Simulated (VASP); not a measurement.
Input of a VASP 6.6.1 run:

The input POSCAR:

```
Ga4H4Cl7
1.0
    6.2521550000     -0.0236830000      0.0153530000
    3.1488580000     -5.9883980000     -0.0288130000
    0.5877870000     -0.0627450000     -9.8427800000
Ga Cl H
4 7 4
Direct
    0.2800970000      0.7996040000      0.4312420000
    0.9615010000      0.7366410000      0.0791660000
    0.6562370000      0.2687820000      0.5724130000
    0.0569220000      0.3230990000      0.9146790000
    0.9307900000      0.7846830000      0.4179250000
    0.2418370000      0.7804510000      0.0804160000
    0.7609690000      0.2192920000      0.9259340000
    0.4582350000      0.6393300000      0.6392240000
    0.9338770000      0.6255060000      0.8585860000
    0.5542590000      0.3699780000      0.3483770000
    0.0717860000      0.3772900000      0.1543120000
    0.4082360000      0.8744750000      0.3678510000
    0.7220180000      0.8559930000      0.1360380000
    0.6154230000      0.0831730000      0.6220930000
    0.2780890000      0.1061290000      0.8610790000
```

The input INCAR.step1:

```
SYSTEM = Ga4H4Cl7
PREC = Accurate
ENCUT = 520
ISMEAR = 0
SIGMA = 0.0234
LREAL = Auto
LASPH = .True.
NELM = 100
NELECT = 106.0
NBANDS = 66
GGA = PE
ALGO = Normal
EDIFF = 1E-4
LWAVE = .True.
LCHARG = .False.
```

File INCAR.step2:

```
SYSTEM = Ga4H4Cl7
PREC = Accurate
ENCUT = 520
EDIFF = 1E-7
ISMEAR = 0
SIGMA = 0.0234
LREAL = Auto
LASPH = .True.
NELM = 100
ALGO = Normal
ISIF = 2
LWAVE = .False.
LCHARG = .True.
METAGGA = R2SCAN
LMIXTAU = .True.
LELF = .True.
LVHAR = .True.
NELECT = 106.0
NBANDS = 66
ISTART = 1
```

KPOINTS

```
Automatic mesh
0
Gamma
  3 3 2
  0 0.5 0.5
```

Potentials or basis: VASP PAW PBE potentials, release 64 (Ga_d, Cl, H).

Command:

```sh
$ cat potpaw_PBE.64/Ga_d/POTCAR potpaw_PBE.64/Cl/POTCAR potpaw_PBE.64/H/POTCAR > POTCAR
$ cp INCAR.step1 INCAR
$ mpirun -np 1 vasp_std > vasp.out
$ cp INCAR.step2 INCAR
$ mpirun -np 1 vasp_std > vasp.out
```

Problem. What does it give for the band gap on the k mesh?

Solution. 0.33 eV, indirect (least direct gap 0.58 eV).

Problem. Estimate the largest force.

Solution. 8.586 eV/Å.

Forces on the atoms (eV/Å):
```
Ga  -6.643  2.409 -4.575
Ga  -3.632  0.964 -0.496
Ga   3.741  0.434  0.748
Ga  -1.190  8.302 -1.837
Cl   0.846  0.449  0.271
Cl   5.519 -0.621  0.110
Cl  -0.063 -0.280 -0.106
Cl  -0.762 -1.084 -0.084
Cl   0.542 -6.977  2.793
Cl  -0.593 -0.615  0.225
Cl   0.045  0.421  0.471
H    5.800 -2.669  3.988
H   -1.653 -1.161 -0.530
H   -2.158  1.018 -0.805
H    0.202 -0.588 -0.172
```

Caveat: the cell carries a net charge on a neutralising background, which shifts energy and pressure; the cell is charged against a uniform background, so pressure and absolute levels hang on convention; the PAW data sets were made with another functional, which shifts forces and pressure a little. r2SCAN opens gaps a little over a GGA but as a rule still falls short of measured ones.

The r2SCAN single point behind this (15 atoms in its input) took 13 min of wall time on one MPI rank of Intel Xeon Platinum 8488C (Sapphire Rapids). The host was shared with other jobs.
